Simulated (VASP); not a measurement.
Input for VASP

**KPOINTS**
```
Automatic mesh
0
Gamma
5 5 5
0 0 0
```

### INCAR
```
SYSTEM = Li2Se
PREC = Accurate
ENCUT = 520
EDIFF = 1E-6
NELM = 100
ALGO = Normal
LREAL = .FALSE.
LASPH = .TRUE.
ISMEAR = 0
SIGMA = 0.05
GGA = PE
LMAXMIX = 4
LWAVE = .FALSE.
LCHARG = .FALSE.
ISIF = 2
IBRION = 2
NSW = 0
EDIFFG = -0.01
```

File POSCAR:
```
Li2Se
1
    0.0000000000     3.0600000000     3.0600000000
    3.0600000000     0.0000000000     3.0600000000
    3.0600000000     3.0600000000     0.0000000000
Li Se
2 1
Direct
  0.2385620915   0.2614379085   0.2777777778
  0.7500000000   0.7500000000   0.7500000000
  0.0000000000   0.0000000000   0.0000000000
```

POTCAR, in this order: Li_sv Se (PBE.64 set). Program: vasp_std.

What VASP printed:

standard output:
```
 POSCAR found type information on POSCAR LiSe
 POSCAR found :  2 types and       3 ions
 Reading from existing POTCAR
 Reading from existing POTCAR
 LDA part: xc-table for (Slater+PW92), standard interpolation
 POSCAR, INCAR and KPOINTS ok, starting setup
 WAVECAR not read
 entering main loop
       N       E                     dE             d eps       ncg     rms          rms(c)
DAV:   1     0.370893568451E+02    0.37089E+02   -0.57218E+03  1260   0.115E+03
DAV:   2    -0.495464132448E+01   -0.42044E+02   -0.39992E+02  1524   0.188E+02
DAV:   3    -0.110654436588E+02   -0.61108E+01   -0.60974E+01  2332   0.537E+01
DAV:   4    -0.112867694761E+02   -0.22133E+00   -0.22114E+00  1734   0.123E+01
DAV:   5    -0.112919696161E+02   -0.52001E-02   -0.51998E-02  2012   0.164E+00    0.272E+00
DAV:   6    -0.111031534860E+02    0.18882E+00   -0.35025E-01  1378   0.260E+00    0.168E+00
DAV:   7    -0.110892279005E+02    0.13926E-01   -0.16332E-01  1666   0.193E+00    0.728E-01
DAV:   8    -0.110979958910E+02   -0.87680E-02   -0.23668E-02  1580   0.105E+00    0.206E-01
DAV:   9    -0.110981024597E+02   -0.10657E-03   -0.17468E-03  1730   0.239E-01    0.956E-02
DAV:  10    -0.110984848719E+02   -0.38241E-03   -0.70385E-04  1386   0.158E-01    0.389E-02
DAV:  11    -0.110984893714E+02   -0.44996E-05   -0.60119E-05  1782   0.491E-02    0.137E-02
DAV:  12    -0.110984920877E+02   -0.27162E-05   -0.14135E-05  1390   0.231E-02    0.956E-04
DAV:  13    -0.110984921042E+02   -0.16549E-07   -0.22681E-07  1390   0.388E-03
   1 F= -.11098492E+02 E0= -.11098492E+02  d E =-.554522E-21
```

File OUTCAR:
```
------------------------ aborting loop because EDIFF is reached ----------------------------------------
  FORCE on cell =-STRESS in cart. coord.  units (eV):
  Direction    XX          YY          ZZ          XY          YZ          ZX
  --------------------------------------------------------------------------------------
  Total       -0.5615528     -0.5780797     -0.5811275      0.0205250     -0.0751947     -0.0334152
  in kB      -15.7002629    -16.1623315    -16.2475457      0.5738523     -2.1023431     -0.9342429
  external PRESSURE =     -16.0367133 kB  Pullay stress =       0.0000000 kB
  volume of cell :       57.31
      direct lattice vectors                 reciprocal lattice vectors
     0.000000000  3.060000000  3.060000000    -0.163398693  0.163398693  0.163398693
     3.060000000  0.000000000  3.060000000     0.163398693 -0.163398693  0.163398693
     3.060000000  3.060000000  0.000000000     0.163398693  0.163398693 -0.163398693
 POSITION                                       TOTAL-FORCE (eV/Angst)
 -----------------------------------------------------------------------------------
      1.65000      1.58000      1.53000        -0.231955     -0.098240      0.027497
      4.59000      4.59000      4.59000         0.075845      0.030601      0.000011
      0.00000      0.00000      0.00000         0.156110      0.067639     -0.027507
 -----------------------------------------------------------------------------------
    total drift:                               -0.000712      0.000067     -0.000037
  FREE ENERGIE OF THE ION-ELECTRON SYSTEM (eV)
  ---------------------------------------------------
  free  energy   TOTEN  =       -11.0984921042 eV

  energy  without entropy=      -11.0984921042  energy(sigma->0) =      -11.09849210
```
(Selected blocks of OUTCAR.)

**Question.** Read input and log: which fault does this run have?
(A) NSW = 0, so the ions never move
(B) EDIFFG is positive, so the stop tests the energy change and not the forces
(C) ISPIN is misspelt, so the run is not spin-polarised
(D) Methfessel-Paxton smearing was used on a material with a gap

**Answer.** A, NSW = 0, so the ions never move. The run ends without an error. Against the sound run, the energy per atom (σ→0) goes up by 0.005 eV/atom; the pressure goes up by 0.10 GPa; the largest force rises by 0.245 eV/Å; the band gap falls by 0.08 eV.

To mend it, set NSW = 40.

The mended run (PBE GGA, plane waves, VASP's PBE PAW potentials (set 64)) converges, and its OSZICAR ends with
```
   7 F= -.11114758E+02 E0= -.11114758E+02  d E =-.959058E-03
```

The compound is Li2Se in the antifluorite structure. The cell was not relaxed at this level, atoms are displaced from their ideal sites.
